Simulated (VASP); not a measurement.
# NaF: screened Coulomb integrals of an active space by constrained RPA

NaF, molecule in box, 2 atoms in the cell. PBE, constrained RPA for the effective Coulomb interaction; PAW potentials F_GW, Na_sv_GW (PBE set).

Target states: HOMO-1 to LUMO+1; Empty bands asked for: 150; Cutoff of the response function (eV): 100.

## Input

INCAR.step1:
```
SYSTEM = NaF
ENCUT = 420
PREC = Accurate
ISMEAR = -1
SIGMA = 0.02
LASPH = .True.
EDIFF = 1E-7
GGA = PE
ALGO = Normal
NELM = 150
LWAVE = .True.
LCHARG = .False.
```

INCAR.step2, as INCAR.step1 but for:
```
- ALGO = Normal
- NELM = 150
+ ALGO = Exact
+ NELM = 1
+ NBANDS = 158
+ LOPTICS = .True.
```

INCAR.step3:
```
ENCUT = 420
PREC = Accurate
ISMEAR = -1
SIGMA = 0.02
LASPH = True
GGA = PE
ALGO = CRPA
NBANDS = 160
ENCUTGW = 100
PRECFOCK = Fast
LOCALIZED_BASIS = BLOCH
LWAVE = False
LCHARG = False
NCRPA_BANDS = 7 8 9 10
NTARGET_STATES = 7 8 9 10
```

KPOINTS:
```
k-points
0
Gamma
  1 1 1
```

POSCAR:
```
NaF
1.0
    7.1400000000      0.0000000000      0.0000000000
    0.0000000000      6.0400000000      0.0000000000
    0.0000000000      0.0000000000      6.3500000000
F Na
1 1
Direct
    0.3853151200      0.5447351000      0.4331574800
    0.6146848800      0.4552649000      0.5668425200
```

Commands (each step's output is kept before the next begins):
```
cat potpaw_PBE.64/F_GW/POTCAR potpaw_PBE.64/Na_sv_GW/POTCAR > POTCAR
cp INCAR.step1 INCAR
mpirun -np 4 vasp_std > vasp.out
cp INCAR.step2 INCAR
mpirun -np 4 vasp_std > vasp.out
cp INCAR.step3 INCAR
mpirun -np 4 vasp_std > vasp.out
```

## Result

- Screened Coulomb integral, mean over all pairs of target states (eV): 7.51
- Bare Coulomb integral, mean over all pairs (eV): 10.03
- Screened exchange between different states, mean (eV): 0.32
- Bare exchange between different states, mean (eV): 0.35

Screened density-density integrals (eV):

| State | 1 | 2 | 3 | 4 |
|---|---|---|---|---|
| 1 | 13.28 | 11.43 | 5.73 | 5.79 |
| 2 | 11.43 | 13.38 | 5.74 | 5.77 |
| 3 | 5.73 | 5.74 | 6.36 | 5.97 |
| 4 | 5.79 | 5.77 | 5.97 | 6.24 |

Screened exchange integrals (eV):

| State | 1 | 2 | 3 | 4 |
|---|---|---|---|---|
| 1 | 13.28 | 0.92 | 0.04 | 0.04 |
| 2 | 0.92 | 13.38 | 0.04 | 0.03 |
| 3 | 0.04 | 0.04 | 6.36 | 0.85 |
| 4 | 0.04 | 0.03 | 0.85 | 6.24 |

Bare density-density integrals (eV):

| State | 1 | 2 | 3 | 4 |
|---|---|---|---|---|
| 1 | 21.99 | 20.04 | 6.16 | 6.20 |
| 2 | 20.04 | 22.10 | 6.16 | 6.18 |
| 3 | 6.16 | 6.16 | 6.96 | 6.55 |
| 4 | 6.20 | 6.18 | 6.55 | 6.81 |

Limits: the cutoff lies under the usual one of these potentials, so the numbers hold a basis-set error; the molecule sits in a small periodic box, and no larger one was tried.

VASP 6.6.1 took 110 s on 4 cores (Intel Xeon 6975P-C (Granite Rapids)), a shared host.
